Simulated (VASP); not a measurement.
# BN: G0W0 gap of a sheet against vacuum, part 5 of 5

How does the G0W0 gap of a single sheet of BN depend on the vacuum between its repeats?

VASP 6.6.1, plane waves and PAW; the level of theory is named at each step.

So far, quasiparticle gap on the mesh (eV): step 5 (G0W0, box 8 Å, bands in the sums 80) 5.59; step 8 (G0W0, box 9.5 Å, bands in the sums 96, height 9.5) 5.81; step 11 (G0W0, box 11 Å, bands in the sums 112, height 11) 5.95; step 14 (G0W0, box 15 Å, bands in the sums 144, height 15) 6.21.

### 15. Ground state with more vacuum, box 20 Å, height 20

This step: PBE; plane waves and PAW (B_GW, N_GW) (VASP 6.6.1).

The cell is made 20 Å high around the same sheet, and the chain is run again; the band count grows with the volume, so that the sums reach the same energy.

File INCAR:

```
SYSTEM = BN
PREC = Accurate
ENCUT = 450
EDIFF = 1E-08
NELM = 100
ISMEAR = 0
SIGMA = 0.01
LREAL = .FALSE.
ALGO = Normal
GGA = PE
NBANDS = 10
LORBIT = 11
LWAVE = .TRUE.
LCHARG = .FALSE.
KPAR = 8
```

File POSCAR:

```
BN
1.0
    2.3793424431      0.0000000000      0.0000000000
   -1.1896712215      2.0605710000      0.0000000000
    0.0000000000      0.0000000000     20.0000000000
B N
1 1
Direct
    0.3333333333      0.6666666667      0.4999839471
    0.6666666667      0.3333333333      0.5000160529
```

File KPOINTS:

```
Automatic mesh
0
Gamma
9 9 1
0 0 0
```

PAW data sets: B_GW and N_GW (PBE family, release 64).

On the command line:

```sh
mpirun -np 8 vasp_std
```

Output:

```text
[... set-up lines as in an earlier step ...]
 entering main loop
       N       E                     dE             d eps       ncg     rms          rms(c)
DAV:   1     0.583461326916E+02    0.58346E+02   -0.32717E+03   256   0.524E+02
DAV:   2    -0.155319392718E+02   -0.73878E+02   -0.62904E+02   362   0.169E+02
DAV:   3    -0.197505886866E+02   -0.42186E+01   -0.42116E+01   348   0.494E+01
DAV:   4    -0.197875524093E+02   -0.36964E-01   -0.36953E-01   388   0.445E+00
[...]
DAV:  22    -0.172188380468E+02   -0.17246E-06   -0.81797E-10   266   0.235E-04    0.179E-05
DAV:  23    -0.172188380605E+02   -0.13773E-07   -0.24828E-11   316   0.478E-05    0.915E-06
DAV:  24    -0.172188380640E+02   -0.34338E-08   -0.22338E-11   268   0.420E-05
   1 F= -.17218838E+02 E0= -.17218838E+02  d E =-.691067E-21
 writing wavefunctions
```

It took 3 s on 8 MPI ranks of Intel Xeon 6975P-C (Granite Rapids), shared host; peak memory 1.5 GiB; 20 s of CPU time.

Parts of OUTCAR (step 15):

```text
  Total        7.0102946      7.0102946     -0.3085368      0.0000000      0.0000000      0.0000000
  in kB      114.5439932    114.5439932     -5.0413060      0.0000000      0.0000000      0.0000000
  external PRESSURE =      74.6822268 kB  Pullay stress =       0.0000000 kB

 POSITION                                       TOTAL-FORCE (eV/Angst)
 -----------------------------------------------------------------------------------
     -0.00000      1.37371      9.99968        -0.000000     -0.000000      0.008250
      1.18967      0.68686     10.00032         0.000000      0.000000     -0.008250
 -----------------------------------------------------------------------------------
    total drift:                               -0.000002      0.000001     -0.000012

  FREE ENERGIE OF THE ION-ELECTRON SYSTEM (eV)
  ---------------------------------------------------
  free  energy   TOTEN  =       -17.2188380640 eV

  energy  without entropy=      -17.2188380640  energy(sigma->0) =      -17.21883806

[... 1 part as in an earlier step ...]

[... 2 further parts left out ...]
[key lines of the parts left out:]
E-fermi :  -4.0777
```

### 16. Empty bands, box 20 Å, height 20

The empty bands are made again, for the run that follows.

File INCAR:

```
SYSTEM = BN
PREC = Accurate
ENCUT = 450
ISMEAR = 0
SIGMA = 0.01
LREAL = .FALSE.
GGA = PE
NBANDS = 192
ALGO = Exact
NELM = 1
LWAVE = .TRUE.
LCHARG = .FALSE.
LOPTICS = .TRUE.
NEDOS = 1000
CSHIFT = 0.1
```

POSCAR is that of step 15.

KPOINTS is that of step 15.

On the command line:

```sh
mpirun -np 8 vasp_std
```

Output:

```text
[banner, memory and clock lines left out]
running    8 mpi-ranks, on    1 nodes
[...]
[... a notice as in an earlier step ...]

 LDA part: xc-table for (Slater+PW92), standard interpolation
 found WAVECAR, reading the header
  number of bands has changed, file:    10 present:   192
  trying to continue reading WAVECAR, but it might fail
 POSCAR, INCAR and KPOINTS ok, starting setup
[...]
reading WAVECAR
 random initialization beyond band           10
 the WAVECAR file was read successfully
 initial charge from wavefunction
 entering main loop
       N       E                     dE             d eps       ncg     rms          rms(c)
DIA:   1    -0.172188380644E+02   -0.17219E+02    0.00000E+00     0   0.000E+00
   1 F= -.17218838E+02 E0= -.17218838E+02  d E =-.105608E-44
 writing wavefunctions
 optical routines
 imaginary and real dielectric function
 recalculating local potential from charge density
 direction            1
 direction            2
 direction            3
```

Run time: 18 s. Hardware: 8 MPI ranks; peak memory 2.3 GiB; 2.3 min of CPU time.

OUTCAR, selected parts (step 16):

```text
  Total        7.0102899      7.0102899     -0.3085507      0.0000000     -0.0000000     -0.0000000
  in kB      114.5439162    114.5439162     -5.0415323      0.0000000     -0.0000000     -0.0000000
  external PRESSURE =      74.6821000 kB  Pullay stress =       0.0000000 kB

 POSITION                                       TOTAL-FORCE (eV/Angst)
 -----------------------------------------------------------------------------------
     -0.00000      1.37371      9.99968         0.000000     -0.000000      0.008250
      1.18967      0.68686     10.00032        -0.000000      0.000000     -0.008250
 -----------------------------------------------------------------------------------
    total drift:                               -0.000002      0.000001     -0.000012

  FREE ENERGIE OF THE ION-ELECTRON SYSTEM (eV)
  ---------------------------------------------------
  free  energy   TOTEN  =       -17.2188380644 eV

  energy  without entropy=      -17.2188380644  energy(sigma->0) =      -17.21883806

[... 1 part as in an earlier step ...]

[... 2 further parts left out ...]
[key lines of the parts left out:]
E-fermi :  -4.0435
```

WAVECAR now holds 192 bands for 8 electrons.

### 17. G0W0, box 20 Å, bands in the sums 192, height 20

This step: G0W0 on PBE; plane waves and PAW (B_GW, N_GW) (VASP 6.6.1).

File INCAR:

```
SYSTEM = BN
PREC = Accurate
ENCUT = 450
ISMEAR = 0
SIGMA = 0.01
LREAL = .FALSE.
GGA = PE
NBANDS = 192
ALGO = EVGW0
NELMGW = 1
ENCUTGW = 90
NOMEGA = 48
PRECFOCK = Fast
NBANDSGW = 16
LWAVE = .FALSE.
LCHARG = .FALSE.
```

POSCAR is that of step 16.

KPOINTS is that of step 16.

On the command line:

```sh
mpirun -np 8 vasp_std
```

Output:

```text
[banner, memory and clock lines left out]
running    8 mpi-ranks, on    1 nodes
[...]
[... a notice as in an earlier step ...]

 [... a notice as in an earlier step ...]

 LDA part: xc-table for (Slater+PW92), standard interpolation
 found WAVECAR, reading the header
 POSCAR, INCAR and KPOINTS ok, starting setup
[...]
reading WAVECAR
 the WAVECAR file was read successfully
 initial charge from wavefunction
 available memory per node:     36.96 GB, setting MAXMEM to     37845

 The Fermi energy was updated, please check that it is located mid-gap
 values below the HOMO (VB) or above the LUMO (CB) will cause erroneous energies
 E-fermi :  -1.9011

 calculate exact exchange contribution
 the WAVEDER file was read successfully
energies w=
    0.000    0.000    0.643    0.000    1.283    0.000    1.918    0.000
    2.547    0.000    3.166    0.000    3.776    0.000    4.375    0.000
    4.963    0.000    5.540    0.000    6.107    0.000    6.665    0.000
[...]
total number of BLAS operations        876.95 Gflops
NQ=   8    0.3333    0.1111    0.0000,
|.........|.........|.........|.........|.........|.........|.........|.........
 performed       3753000 updates of chi_q(r,r)
 total number of BLAS operations       1057.74 Gflops
NQ=   9    0.4444    0.1111    0.0000,
|.........|.........|.........|.........|.........|.........|.........|.........
 performed       4261000 updates of chi_q(r,r)
 total number of BLAS operations       1220.59 Gflops
NQ=  10    0.2222    0.2222    0.0000,
|.........|.........|.........|.........|.........|.........|.........|.........
 performed       4769000 updates of chi_q(r,r)
 total number of BLAS operations       1370.67 Gflops
NQ=  11    0.3333    0.2222    0.0000,
|.........|.........|.........|.........|.........|.........|.........|.........
 performed       5388000 updates of chi_q(r,r)
 total number of BLAS operations       1557.19 Gflops
NQ=  12    0.3333    0.3333    0.0000,
|.........|.........|.........|.........|.........|.........|.........|.........
 performed       5651000 updates of chi_q(r,r)
 total number of BLAS operations       1644.80 Gflops
 resolving degeneracies of screened two electron integrals

 calculate QP shifts <psi_nk| G(iteration)W_0 |psi_nk>: iteration 1
 entering main loop
```

The job ended after 27 s (8 MPI ranks; peak memory 2 GiB).

Parts of OUTCAR (step 17):

```text
 QP shifts <psi_nk| G(iteration)W_0 |psi_nk>: iteration 1
 for sc-GW calculations column KS-energies equals QP-energies in previous step
 and V_xc(KS)=  KS-energies - (<T + V_ion + V_H > + <T+V_H+V_ion>^1  + <V_x>^1)
 k-point   1 :       0.0000    0.0000    0.0000
  band No.  KS-energies  QP-energies   sigma(KS)   V_xc(KS)     V^pw_x(r,r')   Z            occupation Imag(sigma)
      1     -22.7613     -25.0355     -19.6201     -16.4360     -27.4094       0.7143       2.0000       1.0882
      2     -10.2359     -12.0763     -15.8090     -13.3295     -19.1264       0.7422       2.0000       0.1832
      3      -5.2672      -6.6220     -20.4024     -18.7418     -23.3992       0.8158       2.0000       0.0652
      4      -5.2672      -6.6220     -20.4024     -18.7418     -23.3992       0.8158       2.0000       0.0652
      5       0.3387       0.9734      -2.7549      -3.4528      -1.1504       0.9096       0.0000      -0.0378
      6       1.2134       1.4871      -1.4169      -1.7088      -0.4913       0.9374       0.0000      -0.0244
      7       1.5356       1.3747      -0.5225      -0.3559      -0.0996       0.9658       0.0000      -0.0136
      8       2.4457       2.5217      -1.0535      -1.1334      -0.3697       0.9504       0.0000      -0.0197
    ...

[... 1 part as in an earlier step ...]

[... 2 further parts left out ...]
[key lines of the parts left out:]
E-fermi :  -1.9011
```

The gap is now 6.386 eV, +795 meV against the lowest cell. Of the change against the lowest cell, +293 meV is already in the starting gap. The sheet keeps a typed, unrelaxed lattice constant, and the Coulomb interaction between its repeats isn't cut.

### 18. Summary

This step: GW series: G0W0 on PBE; plane waves and PAW (VASP 6.6.1).

Derived from the runs above.

Gaps by cell height:

```tsv
cell height (Å)	bands	Kohn-Sham gap at PBE (eV)	quasiparticle gap (eV)	direct quasiparticle gap (eV)	cost (core minutes)
8	80	4.186	5.59	6.838	1.23
9.5	96	4.321	5.813	7.033	1.6
11	112	4.399	5.954	7.199	2
15	144	4.468	6.209	7.445	3.23
20	192	4.479	6.386	7.595	6
```

### 19. Outcome

| Quantity | Value |
| --- | --- |
| G0W0 on PBE, 80 bands, ENCUTGW 90 eV, NOMEGA 48, mesh 9×9×1 | 4.186 → 5.590 eV |

In words: G0W0 gives a quasiparticle gap of 5.590 eV on the mesh in the lowest cell, 1.40 eV over the PBE gap on the same mesh. On mesh and path the starting valence top lies at (0.333, 0.333) and the conduction bottom at Γ, so the starting gap is indirect. Both points lie on the GW mesh. From a height of 8 to 20 Å the starting gap changes by +293 meV and the G0W0 gap by +795 meV; the G0W0 correction alone grows by +502 meV, as the screening by the repeated sheets fades, while the starting gap moves because a band edge reaches into the vacuum. A line against one over the height, fitted to all points, misses them by up to 9 meV and gives 6.91 eV at infinite height. Fitted without the tallest cell, the line predicts 6.387 eV for it, against 6.386 eV computed. The G0W0 correction alone misses such a line by up to 42 meV. The in-plane mesh is fixed, and for a sheet its error grows with the height, so the extrapolated value isn't the converged gap of the free sheet. Bands, response cutoff and mesh weren't tested for convergence. The in-plane lattice constant was typed and not relaxed; the sheet is compressed, by 22.9 N/m, and the gaps belong to that strained sheet. Not tabulated here, as repeats of values shown or as unfit to read for their mesh, reference level or band range: pressures of a box with vacuum or a charge (ground state, ground state with more vacuum, relaxation); gaps (empty bands, relaxation); eps2 curves (empty bands); eps1 curves and static values (empty bands).

[Lines on the potential files, build, host, timing and source positions are cut from VASP's logs without a mark.]

[Logs are printed without paths, hosts, clocks, repeated set-up lines and the standing remarks that a program may print on its own settings, such as how far it seeks lower states.]

[Hosts, paths, dates, database ids (printed as entryN), source tags and the programs' standing remarks are cut or masked in the printed files.]

[Pressures printed for these runs are not shown converged in the cutoff: they can be off by several GPa and have the wrong sign.]

[In band tables of VASP the shares of atoms and orbitals are scaled to a sum of 1 inside the atoms' spheres.]
